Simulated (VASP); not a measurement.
Below: the electronic bands of SnTe2, space group Fm-3m.

Computed with VASP 6.6.1: HSE06; plane waves and PAW (Sn_d, Te); invented cell. Settings: PAW datasets (Sn_d, Te), PAW release PBE 64, 4×4×4 k-mesh, points per path segment 8, ENCUT 400 eV, ISMEAR 0, SIGMA 0.02 eV.

The electronic bands at the labelled points (eV, zero at the Fermi level; # counts the bands kept):

```
          point     #3     #4     #5     #6     #7    #8    #9   #10
              Γ  -2.78  -2.78  -1.40  -1.40  -1.40  2.06  2.06  2.06
0.43 of the way  -3.66  -1.54  -1.27  -0.55  -0.55  1.54  3.13  3.13
              X  -4.44  -1.72   0.45   0.45   1.15  2.36  4.58  4.58
0.43 of the way  -4.07  -1.43  -0.59   0.51   1.07  3.09  3.84  4.48
              W  -2.62  -2.62  -0.94   0.70   0.86  2.99  4.03  4.03
0.43 of the way  -3.33  -1.87  -0.95   0.41   0.89  3.17  3.92  4.14
              K  -4.11  -1.05  -0.98  -0.29   0.91  3.58  3.95  3.98
0.57 of the way  -2.94  -2.36  -2.25  -0.41  -0.25  2.30  2.52  3.32
              Γ  -2.78  -2.78  -1.40  -1.40  -1.40  2.06  2.06  2.06
0.57 of the way  -2.96  -2.79  -1.68  -1.68   0.29  2.77  2.77  3.15
              L  -3.03  -2.56  -1.93  -1.93   0.59  3.66  3.66  4.82
0.43 of the way  -3.49  -2.39  -1.32  -0.66   0.14  3.64  3.79  4.46
              U  -4.11  -1.05  -0.98  -0.29   0.91  3.58  3.95  3.98
0.57 of the way  -3.33  -1.87  -0.95   0.41   0.89  3.17  3.92  4.14
              W  -2.62  -2.62  -0.94   0.70   0.86  2.99  4.03  4.03
0.57 of the way  -2.96  -2.74  -0.98  -0.48   0.03  3.49  3.94  4.37
              L  -3.03  -2.56  -1.93  -1.93   0.59  3.66  3.66  4.82
0.57 of the way  -3.69  -2.07  -1.02  -0.27   0.02  3.66  3.71  4.38
              K  -4.11  -1.05  -0.98  -0.29   0.91  3.58  3.95  3.98
      jump to U  -4.11  -1.05  -0.98  -0.29   0.91  3.58  3.95  3.98
0.43 of the way  -4.33  -1.44  -0.25   0.17   1.07  3.13  4.04  4.35
              X  -4.44  -1.72   0.45   0.45   1.15  2.36  4.58  4.58
```

Of the projections kept (Sn, Te), the largest for each band there; the rest of the weight can lie on other orbitals:

```
point       #3       #4       #5       #6       #7       #8       #9      #10
    Γ  Te 0.96  Te 0.96  Te 0.63  Te 0.63  Te 0.63  Te 0.59  Te 0.59  Te 0.59
    X  Te 0.76  Te 0.56  Te 0.97  Te 0.97  Te 1.00  Sn 0.75  Sn 0.70  Sn 0.70
    W  Te 0.80  Te 0.80  Te 0.60  Te 0.97  Te 1.00  Sn 0.80  Sn 0.63  Sn 0.63
    K  Te 0.76  Te 0.79  Te 0.61  Te 0.97  Te 0.99  Sn 0.74  Sn 0.70  Sn 0.55
    Γ  Te 0.96  Te 0.96  Te 0.63  Te 0.63  Te 0.63  Te 0.59  Te 0.59  Te 0.59
    L  Te 0.72  Te 0.85  Te 0.96  Te 0.96  Te 0.72  Sn 0.59  Sn 0.59  Sn 0.73
```

The electronic bands as a text plot (rows in eV, shown from -8.0 to 2.1 only):

```
    1.9 |**  ***                ***
    1.4 |  **
    1.0 |       **********                     ****           ***
    0.6 |        *******  *            ****  **  ****  ***  **  *
    0.2 |      ** *     *  ***       **    **   *   ***   **   **
   -0.2 |    **          * ****                *           *  *
   -0.7 |   ***    *      *    *    *       ***    ***    * ***
   -1.1 | ***       ******      ** *       *   ****  **    *  *
   -1.5 |** ***** **    *  *    *******   *** * *     ** **  * **
   -1.9 |        *     *  * ** *       ****  *         *** **
   -2.3 |  *         **    *  **            *    *        *
   -2.8 |**           *     ****************      ********
   -3.2 |  *         * *   *  **       *****     *    ****
   -3.6 |   *       *   * ****              *   *     *   **
   -4.0 |    **    *     **                  ***     *      ***
   -4.4 |      ******   *                       *   *         ***
   -4.9 |*           ***          *              ***
   -5.3 | *                     ** *
   -5.7 |  *                   *    *
   -6.1 |   *                        *
   -6.5 |                     *       **
   -7.0 |    **             **          ****           ***
   -7.4 |      *           *                *        **   **
   -7.8 |       *         *                  **     *       **
         Γ       X    W  K        Γ      L     U  W     L   K|U X
```

**Question.** What are the main numbers here, and why do they look so?

An even count of 26 valence electrons could fill 13 bands, but bands overlap in energy here, so the system is a metal. Of the bands kept, 3 cross the Fermi level on this path.

Wall times in the study that this comes from, which may hold more runs than are used here (VASP, SnTe2, 3 atoms, cutoff 400 eV), all on 4 MPI ranks of Intel Xeon Platinum 8259CL at 2.50GHz (Skylake/Cascade Lake), shared host:

| run | level | k-mesh | wall time |
| --- | --- | --- | --- |
| relaxation of atoms | PBE | 6×6×6 | 12 s |
| SCF and bands | PBE | 10×10×10 | 91 s |
| SCF and bands | PBE, spin-orbit | 6×6×6 | 3.8 min |
| SCF | PBE | 4×4×4 | 8 s |
| SCF and bands | HSE06 | 4×4×4 | 30 min |

[Lines on the potential files, build, host, timing and source positions are cut from VASP's logs without a mark.]

[Logs are printed without paths, hosts, clocks, repeated set-up lines and the standing remarks that a program may print on its own settings, such as how far it seeks lower states.]

[Hosts, paths, dates, database ids (printed as entryN), source tags and the programs' standing remarks are cut or masked in the printed files.]

[In band tables of VASP the shares of atoms and orbitals are scaled to a sum of 1 inside the atoms' spheres.]
